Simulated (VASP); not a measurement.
Method: PBE GGA with D3 dispersion (Becke-Johnson damping), VASP's PBE PAW potentials (set 64) (plane waves; VASP).

The input files of a VASP run:

POSCAR:
```
Cd
1.0
  1.4955068940  -2.5902942235   0.0000000000
  1.4955068940   2.5902942235   0.0000000000
  0.0000000000   0.0000000000   5.5173380830
Cd
2
Direct
  0.3333330000   0.6666670000   0.2500000000
  0.6666670000   0.3333330000   0.7500000000
```

**INCAR**
```
SYSTEM = Cd
PREC = Accurate
ENCUT = 520
EDIFF = 1E-7
NELM = 100
ALGO = Normal
LREAL = .FALSE.
LASPH = .TRUE.
ISMEAR = 1
SIGMA = 0.1
GGA = PE
IVDW = 12
LMAXMIX = 4
LWAVE = .FALSE.
LCHARG = .FALSE.
ISIF = 4
IBRION = 2
NSW = 30
EDIFFG = -0.01
```

### KPOINTS
```
Automatic mesh
0
Gamma
14 14 7
0 0 0
```

POTCAR, in this order: Cd (PBE.64 set). Program: vasp_std.

What VASP printed:

### OUTCAR
```
 ion  position               nearest neighbor table
   1  0.333  0.667  0.250-   2 3.25   2 3.25   2 3.25   2 3.25   2 3.25   2 3.25
   2  0.667  0.333  0.750-   1 3.25   1 3.25   1 3.25   1 3.25   1 3.25   1 3.25
  LATTYP: Found a hexagonal cell.
 ALAT       =     2.9910140478
 C/A-ratio  =     1.8446379705
 Subroutine PRICEL returns:
 Original cell was already a primitive cell.
 Subroutine GETGRP returns: Found 24 space group operations
The static configuration has the point symmetry D_3d.
 The point group associated with its full space group is D_6h.
The dynamic configuration has the point symmetry D_3d.
 Subroutine INISYM returns: Found 24 space group operations
 Subroutine IBZKPT returns following result:
 Found     96 irreducible k-points:

 Following reciprocal coordinates:
            Coordinates               Weight
  0.000000  0.000000  0.000000      1.000000
  0.071429 -0.000000  0.000000      6.000000
  0.142857 -0.000000  0.000000      6.000000
  0.214286 -0.000000  0.000000      6.000000
  0.285714 -0.000000  0.000000      6.000000
  0.357143 -0.000000  0.000000      6.000000
  0.428571 -0.000000  0.000000      6.000000
...
```

File OSZICAR:
```
       N       E                     dE             d eps       ncg     rms          rms(c)
DAV:   1     0.166746017571E+03    0.16675E+03   -0.13477E+04  3080   0.151E+03
DAV:   2     0.177588164597E+01   -0.16497E+03   -0.16106E+03  3152   0.372E+02
DAV:   3    -0.155449525932E+01   -0.33304E+01   -0.33247E+01  3944   0.635E+01
DAV:   4    -0.155820041878E+01   -0.37052E-02   -0.37051E-02  3584   0.185E+00
DAV:   5    -0.155821064107E+01   -0.10222E-04   -0.10222E-04  3800   0.909E-02    0.468E+00
DAV:   6    -0.145846797226E+01    0.99743E-01   -0.29203E-01  3296   0.711E+00    0.369E+00
DAV:   7    -0.145364764932E+01    0.48203E-02   -0.33475E-02  3496   0.193E+00    0.168E+00
DAV:   8    -0.145385893381E+01   -0.21128E-03   -0.36510E-03  3392   0.879E-01    0.946E-02
DAV:   9    -0.145389460527E+01   -0.35671E-04   -0.20387E-05  3992   0.550E-02    0.383E-02
DAV:  10    -0.145393542378E+01   -0.40819E-04   -0.34799E-05  3464   0.663E-02    0.372E-03
DAV:  11    -0.145393535348E+01    0.70304E-07   -0.45895E-08  3056   0.251E-03
   1 F= -.23499958E+01 E0= -.23499649E+01  d E =-.235000E+01
       N       E                     dE             d eps       ncg     rms          rms(c)
DAV:   1    -0.146212871584E+01   -0.81933E-02   -0.32324E-01  3264   0.524E+00    0.407E-01
DAV:   2    -0.145752142808E+01    0.46073E-02   -0.27492E-03  3248   0.759E-01    0.235E-01
DAV:   3    -0.145531367088E+01    0.22078E-02   -0.39118E-03  3376   0.640E-01    0.698E-02
DAV:   4    -0.145534491708E+01   -0.31246E-04   -0.32579E-04  3320   0.253E-01    0.616E-02
DAV:   5    -0.145534459817E+01    0.31890E-06   -0.82728E-07  3720   0.133E-02    0.286E-02
DAV:   6    -0.145534458214E+01    0.16032E-07   -0.16032E-06  3416   0.904E-03    0.191E-02
DAV:   7    -0.145534459745E+01   -0.15305E-07   -0.53052E-08  1920   0.255E-03
   2 F= -.23512821E+01 E0= -.23513561E+01  d E =-.128629E-02
       N       E                     dE             d eps       ncg     rms          rms(c)
DAV:   1    -0.151852655322E+01   -0.63182E-01   -0.29185E+00  3256   0.158E+01    0.123E+00
DAV:   2    -0.147772370148E+01    0.40803E-01   -0.23942E-02  3240   0.221E+00    0.707E-01
DAV:   3    -0.145776159841E+01    0.19962E-01   -0.34022E-02  3264   0.193E+00    0.206E-01
DAV:   4    -0.145805821080E+01   -0.29661E-03   -0.30191E-03  3368   0.774E-01    0.176E-01
DAV:   5    -0.145805973389E+01   -0.15231E-05   -0.63485E-06  3592   0.314E-02    0.728E-02
DAV:   6    -0.145805992802E+01   -0.19413E-06   -0.43161E-06  3336   0.169E-02    0.408E-02
DAV:   7    -0.145805971980E+01    0.20822E-06   -0.31960E-07  3136   0.636E-03    0.293E-02
DAV:   8    -0.145805947158E+01    0.24823E-06   -0.71860E-07  3456   0.647E-03    0.750E-03
DAV:   9    -0.145805950245E+01   -0.30876E-07   -0.11066E-07  2128   0.290E-03
   3 F= -.23536574E+01 E0= -.23536542E+01  d E =-.366157E-02
       N       E                     dE             d eps       ncg     rms          rms(c)
DAV:   1    -0.169127596223E+01   -0.23322E+00   -0.11787E+01  3256   0.318E+01    0.245E+00
DAV:   2    -0.153717979592E+01    0.15410E+00   -0.92575E-02  3216   0.435E+00    0.142E+00
DAV:   3    -0.145909627003E+01    0.78084E-01   -0.12255E-01  3336   0.377E+00    0.403E-01
DAV:   4    -0.146025304533E+01   -0.11568E-02   -0.11322E-02  3336   0.149E+00    0.317E-01
DAV:   5    -0.146026730772E+01   -0.14262E-04   -0.23989E-05  3544   0.621E-02    0.835E-02
DAV:   6    -0.146025973215E+01    0.75756E-05   -0.87009E-06  3456   0.432E-02    0.325E-02
DAV:   7    -0.146025959272E+01    0.13943E-06   -0.23292E-06  3576   0.203E-02    0.142E-02
DAV:   8    -0.146025951068E+01    0.82045E-07   -0.21931E-07  2632   0.365E-03
   4 F= -.23553428E+01 E0= -.23553543E+01  d E =-.534702E-02
       N       E                     dE             d eps       ncg     rms          rms(c)
DAV:   1    -0.151524238172E+01   -0.54983E-01   -0.26605E+00  3168   0.150E+01    0.116E+00
DAV:   2    -0.147919686712E+01    0.36046E-01   -0.22608E-02  3232   0.216E+00    0.677E-01
DAV:   3    -0.146112284657E+01    0.18074E-01   -0.31400E-02  3352   0.187E+00    0.202E-01
DAV:   4    -0.146138339362E+01   -0.26055E-03   -0.27396E-03  3320   0.742E-01    0.177E-01
DAV:   5    -0.146138955641E+01   -0.61628E-05   -0.80200E-06  3616   0.487E-02    0.842E-02
DAV:   6    -0.146138623816E+01    0.33183E-05   -0.19874E-05  3312   0.381E-02    0.627E-02
DAV:   7    -0.146138535657E+01    0.88159E-06   -0.10316E-06  3392   0.124E-02    0.440E-02
DAV:   8    -0.146138461741E+01    0.73915E-06   -0.11596E-06  3376   0.840E-03    0.143E-02
DAV:   9    -0.146138446962E+01    0.14780E-06   -0.35556E-07  2800   0.540E-03    0.227E-03
DAV:  10    -0.146138447709E+01   -0.74701E-08   -0.99576E-09  1624   0.117E-03
   5 F= -.23566809E+01 E0= -.23567969E+01  d E =-.668511E-02
       N       E                     dE             d eps       ncg     rms          rms(c)
DAV:   1    -0.146397936685E+01   -0.25949E-02   -0.12344E-01  3200   0.324E+00    0.252E-01
DAV:   2    -0.146227513558E+01    0.17042E-02   -0.10023E-03  3184   0.485E-01    0.147E-01
DAV:   3    -0.146141639302E+01    0.85874E-03   -0.14700E-03  3328   0.416E-01    0.435E-02
DAV:   4    -0.146142976516E+01   -0.13372E-04   -0.13883E-04  3320   0.168E-01    0.394E-02
DAV:   5    -0.146142975949E+01    0.56657E-08   -0.25372E-07  3168   0.781E-03
   6 F= -.23566751E+01 E0= -.23567534E+01  d E =-.667933E-02
       N       E                     dE             d eps       ncg     rms          rms(c)
DAV:   1    -0.146218155381E+01   -0.75179E-03   -0.36833E-02  3184   0.177E+00    0.135E-01
DAV:   2    -0.146168151729E+01    0.50004E-03   -0.29763E-04  3208   0.265E-01    0.783E-02
DAV:   3    -0.146143099893E+01    0.25052E-03   -0.43055E-04  3344   0.225E-01    0.238E-02
DAV:   4    -0.146143483804E+01   -0.38391E-05   -0.40698E-05  3304   0.902E-02    0.223E-02
DAV:   5    -0.146143501430E+01   -0.17626E-06   -0.95053E-08  2448   0.515E-03    0.125E-02
DAV:   6    -0.146143493439E+01    0.79910E-07   -0.46932E-07  2536   0.523E-03
   7 F= -.23567081E+01 E0= -.23567984E+01  d E =-.671231E-02
```

OUTCAR:
```
------------------------ aborting loop because EDIFF is reached ----------------------------------------
 Edisp (eV)   -0.89527
  FORCE on cell =-STRESS in cart. coord.  units (eV):
  Direction    XX          YY          ZZ          XY          YZ          ZX
  --------------------------------------------------------------------------------------
  Total      -0.09879    -0.09879    -0.09052     0.00000     0.00000     0.00000
  in kB      -3.70260    -3.70260    -3.39273     0.00000     0.00000     0.00000
  external pressure =       -3.60 kB  Pullay stress =        0.00 kB
  volume of cell :       42.75
      direct lattice vectors                 reciprocal lattice vectors
     1.522559785 -2.637151227  0.000000000     0.328394330 -0.189598532 -0.000000000
     1.522559785  2.637151227  0.000000000     0.328394330  0.189598532 -0.000000000
     0.000000000  0.000000000  5.323015411     0.000000000  0.000000000  0.187863443
 POSITION                                       TOTAL-FORCE (eV/Angst)
 -----------------------------------------------------------------------------------
      1.52256      0.87905      1.33075        -0.000000      0.000000      0.000000
      1.52256     -0.87905      3.99226         0.000000     -0.000000      0.000000
 -----------------------------------------------------------------------------------
    total drift:                               -0.000000      0.000200      0.000002
  FREE ENERGIE OF THE ION-ELECTRON SYSTEM (eV)
  ---------------------------------------------------
  free  energy   TOTEN  =        -2.3567081011 eV

  energy  without entropy=       -2.3569790915  energy(sigma->0) =       -2.35679843

 reached required accuracy - stopping structural energy minimisation
```
(Selected blocks of OUTCAR.)

### CONTCAR
```
Cd
   1.00000000000000
     1.5225597851222901   -2.6371512265670827    0.0000000000000000
     1.5225597851222901    2.6371512265670827    0.0000000000000000
     0.0000000000000000    0.0000000000000000    5.3230154110194041
  Cd
     2
Direct
     0.3333330000000032    0.6666669999999968    0.2500000000000000
     0.6666669999999968    0.3333330000000032    0.7500000000000000
```

The compound is Cd in the hcp structure. This run relaxes the cell's shape at fixed volume (ISIF = 4), so the pressure left at the end, -3.6 kB, isn't relaxed away and the final cell isn't the equilibrium one. Symmetry was kept, so distortions that lower it aren't found.
